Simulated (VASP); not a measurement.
VASP runs on YSi2 (space group C2/c) share one base input (PBEsol GGA, plane waves, VASP's PBE PAW potentials (set 64)) and change the settings named in each case.

File POSCAR:
```
YSi2
1
    2.7946040000    -2.7934050000     0.0000000000
    2.7946040000     2.7934050000     0.0000000000
   -2.6914060000     0.0000000000     7.2819870000
Y Si
2 4
Direct
  0.6255400000   0.3744600000   0.7500000000
  0.3744600000   0.6255400000   0.2500000000
  0.0429900000   0.7914100000   0.5851300000
  0.9570100000   0.2085900000   0.4148700000
  0.2085900000   0.9570100000   0.9148700000
  0.7914100000   0.0429900000   0.0851300000
```

**INCAR**
```
# general
SYSTEM  = YSi2
PREC    = Accurate
ENCUT   = 300   # plane-wave cut-off (eV)
LREAL   = .False.   # projection in real space or not
LASPH   = .True.   # aspherical one-centre terms

# electronic loop
EDIFF   = 1E-6   # SCF stop (eV)
NELM    = 100   # most electronic steps
ALGO    = Normal
LMAXMIX = 4   # l cut-off of mixed one-centre charges

# smearing
ISMEAR  = 0
SIGMA   = 0.136   # width (eV)

# functional
GGA     = PS

# ions
ISIF    = 2   # forces and stress, cell fixed

# output
LWAVE   = .False.
LCHARG  = .False.
```

### KPOINTS
```
Automatic
0
Gamma
 7 7 4
0 0 0
```

POTCAR, in this order: Y_sv Si (PBE.64 set). Program: vasp_std.

### Question
The input is changed, and against the base run the pressure drops by 2.17 GPa; the largest force falls by 0.010 eV/Å. What was changed between the two runs?
(A) GGA removed, POTCAR Y_sv Si (LDA.64 set)
(B) KPOINTS 1×1×1 Γ-centred mesh
(C) GGA_COMPAT = .FALSE., LNONCOLLINEAR = .TRUE., LSORBIT = .TRUE., MAGMOM = 0.0 0.0 0.0 0.0 0.0 0.0 0.0 0.0 0.0 0.0 0.0 0.0 0.0 0.0 0.0 0.0 0.0 0.0, program vasp_ncl

### Answer
A, GGA removed, POTCAR Y_sv Si (LDA.64 set)

At this cut-off the stress carries a Pulay error, which pulls relaxed volumes low.

The structure comes from a computed database's YSi2 entry; how it stands against other phases isn't given here. The cell was not relaxed at this level, forces remain on its atoms, and it may have been scaled.
